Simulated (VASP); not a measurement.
Input for VASP

### KPOINTS
```
Automatic mesh
0
Gamma
5 5 5
0 0 0
```

**POSCAR**
```
Li2Se
1
    0.0000000000     3.0600000000     3.0600000000
    3.0600000000     0.0000000000     3.0600000000
    3.0600000000     3.0600000000     0.0000000000
Li Se
2 1
Selective dynamics
Direct
  0.2385620915   0.2614379085   0.2777777778 F F F
  0.7500000000   0.7500000000   0.7500000000 F F F
  0.0000000000   0.0000000000   0.0000000000 F F F
```

### INCAR
```
SYSTEM = Li2Se
PREC = Accurate
ENCUT = 520
EDIFF = 1E-6
NELM = 100
ALGO = Normal
LREAL = .FALSE.
LASPH = .TRUE.
ISMEAR = 0
SIGMA = 0.05
GGA = PE
LMAXMIX = 4
LWAVE = .FALSE.
LCHARG = .FALSE.
ISIF = 2
IBRION = 2
NSW = 40
EDIFFG = -0.01
```

POTCAR, in this order: Li_sv Se (PBE.64 set). Program: vasp_std.

The run wrote:

File standard output:
```
 POSCAR found type information on POSCAR LiSe
 POSCAR found :  2 types and       3 ions
 Reading from existing POTCAR
 Reading from existing POTCAR
 LDA part: xc-table for (Slater+PW92), standard interpolation
 POSCAR, INCAR and KPOINTS ok, starting setup
 WAVECAR not read
 entering main loop
       N       E                     dE             d eps       ncg     rms          rms(c)
DAV:   1     0.369490127652E+02    0.36949E+02   -0.57112E+03  1260   0.116E+03
DAV:   2    -0.477494997980E+01   -0.41724E+02   -0.39957E+02  1490   0.188E+02
DAV:   3    -0.110946838904E+02   -0.63197E+01   -0.63047E+01  2404   0.540E+01
DAV:   4    -0.112870588288E+02   -0.19237E+00   -0.19217E+00  1734   0.120E+01
DAV:   5    -0.112919731080E+02   -0.49143E-02   -0.49139E-02  2084   0.155E+00    0.272E+00
DAV:   6    -0.111031820035E+02    0.18879E+00   -0.34943E-01  1386   0.259E+00    0.168E+00
DAV:   7    -0.110891429141E+02    0.14039E-01   -0.16255E-01  1634   0.194E+00    0.726E-01
DAV:   8    -0.110979932631E+02   -0.88503E-02   -0.24587E-02  1598   0.107E+00    0.206E-01
DAV:   9    -0.110981303234E+02   -0.13706E-03   -0.19738E-03  1694   0.249E-01    0.899E-02
DAV:  10    -0.110984841435E+02   -0.35382E-03   -0.70205E-04  1396   0.157E-01    0.376E-02
DAV:  11    -0.110984899261E+02   -0.57826E-05   -0.67781E-05  1738   0.518E-02    0.157E-02
DAV:  12    -0.110984920561E+02   -0.21300E-05   -0.16137E-05  1402   0.242E-02    0.128E-03
DAV:  13    -0.110984920941E+02   -0.37985E-07   -0.24699E-07  1470   0.426E-03
   1 F= -.11098492E+02 E0= -.11098492E+02  d E =-.110985E+02
 curvature:   0.00 expect dE= 0.000E+00 dE for cont linesearch  0.000E+00
 trial: gam= 0.00000 g(F)=  0.000E+00 g(S)=  0.000E+00 ort = 0.000E+00 (trialstep = 0.100E+01)
 search vector abs. value=  0.100E-09
 reached required accuracy - stopping structural energy minimisation
```

**OUTCAR**
```
------------------------ aborting loop because EDIFF is reached ----------------------------------------
  FORCE on cell =-STRESS in cart. coord.  units (eV):
  Direction    XX          YY          ZZ          XY          YZ          ZX
  --------------------------------------------------------------------------------------
  Total       -0.5616568     -0.5781803     -0.5812224      0.0205219     -0.0751864     -0.0334183
  in kB      -15.7031706    -16.1651445    -16.2501975      0.5737648     -2.1021113     -0.9343302
  external PRESSURE =     -16.0395042 kB  Pullay stress =       0.0000000 kB
  volume of cell :       57.31
      direct lattice vectors                 reciprocal lattice vectors
     0.000000000  3.060000000  3.060000000    -0.163398693  0.163398693  0.163398693
     3.060000000  0.000000000  3.060000000     0.163398693 -0.163398693  0.163398693
     3.060000000  3.060000000  0.000000000     0.163398693  0.163398693 -0.163398693
 POSITION                                       TOTAL-FORCE (eV/Angst)
 -----------------------------------------------------------------------------------
      1.65000      1.58000      1.53000        -0.231958     -0.098240      0.027494
      4.59000      4.59000      4.59000         0.075846      0.030599      0.000013
      0.00000      0.00000      0.00000         0.156112      0.067642     -0.027507
 -----------------------------------------------------------------------------------
    total drift:                               -0.000723      0.000063     -0.000036
  FREE ENERGIE OF THE ION-ELECTRON SYSTEM (eV)
  ---------------------------------------------------
  free  energy   TOTEN  =       -11.0984920941 eV

  energy  without entropy=      -11.0984920941  energy(sigma->0) =      -11.09849209

 reached required accuracy - stopping structural energy minimisation
```
(Selected blocks of OUTCAR.)

Task: The run ends quietly. Is anything wrong with it?

Result: The cause: selective dynamics freezes every atom. The run ends without an error. Against the sound run, the energy per atom (σ→0) rises by 0.005 eV/atom; the pressure goes up by 0.10 GPa; the largest force rises by 0.245 eV/Å; the band gap decreases by 0.08 eV. To mend it, correct POSCAR.
File POSCAR:
```
Li2Se
1
    0.0000000000     3.0600000000     3.0600000000
    3.0600000000     0.0000000000     3.0600000000
    3.0600000000     3.0600000000     0.0000000000
Li Se
2 1
Direct
  0.2385620915   0.2614379085   0.2777777778
  0.7500000000   0.7500000000   0.7500000000
  0.0000000000   0.0000000000   0.0000000000
```
The mended run (PBE GGA, plane waves, VASP's PBE PAW potentials (set 64)) converges, and its OSZICAR ends with
```
   7 F= -.11114758E+02 E0= -.11114758E+02  d E =-.959058E-03
```

The compound is Li2Se in the antifluorite structure. The cell was not relaxed at this level, atoms are displaced from their ideal sites.
